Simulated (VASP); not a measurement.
```yaml
crystal:
  lattice:
    - [2.00249, -3.46841, 0.00000]
    - [2.00249, 3.46841, 0.00000]
    - [0.00000, 0.00000, 5.48371]
  atoms:
    - { symbol: Mn, position: [0.00000, 0.00000, 0.50000], spin: 3.0 }
    - { symbol: Mn, position: [0.00000, 0.00000, 0.00000], spin: 3.0 }
    - { symbol: Sb, position: [0.33333, 0.66667, 0.25000], spin: -0.1 }
    - { symbol: Sb, position: [0.66667, 0.33333, 0.75000], spin: -0.1 }
```

All values below come from PBE GGA with D4 dispersion, VASP's PBE PAW potentials (set 64) (plane waves; VASP). Run with 520 eV cut-off, 10×10×6 Γ-centred mesh, tetrahedra with Blöchl corrections, potentials Mn_pv Sb.

The cores are frozen, which limits the accuracy of field gradients.

Question: Give the principal components of the electric field gradient (V/Å²) and the asymmetry η at each nucleus.

Answer: 
| atom | Vxx | Vyy | Vzz | η |
|---|---|---|---|---|
| Mn1 | 28.3 | 28.2 | -56.5 | 0.00 |
| Mn2 | 28.3 | 28.2 | -56.5 | 0.00 |
| Sb3 | -27.5 | -27.5 | 55.0 | 0.00 |
| Sb4 | -27.5 | -27.5 | 55.0 | 0.00 |

The compound is MnSb in the NiAs type structure. It was relaxed first, which changed the volume by -11 %.
